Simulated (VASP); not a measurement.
A 70-atom supercell of AlN (wurtzite) holds Al vacancy with a neighbouring N vacancy in charge state -2. It is relaxed twice with PBE, for total moments of 0 (no spin polarisation) and 2 μB, and each energy is then a single HSE06 calculation at the fixed PBE geometry. Calculation: HSE06 screened hybrid, VASP's PBE PAW potentials (set 64) (plane waves; VASP). Settings: PREC = Normal, LREAL = Auto, ISYM = 0, NELECT = 282.0, EDIFF = 1E-5, 400 eV cut-off, 1×1×1 Γ-centred mesh, Gaussian smearing of 0.050 eV, potentials Al N.

The cell is charged, with a uniform compensating background. The supercell is sampled at Γ alone, which is coarse: total energies, pressure and levels can be off, energies of defects by several tenths of an eV.

Question: Which spin state lies lower, and by how much?

Answer: The state with 0 μB lies lower, by 2.99 eV.

The cell is a supercell with a defect, built from AlN (wurtzite). The cell's shape and the atoms' positions come from PBE, so HSE06 forces of about 0.25 eV/Å remain in both states.
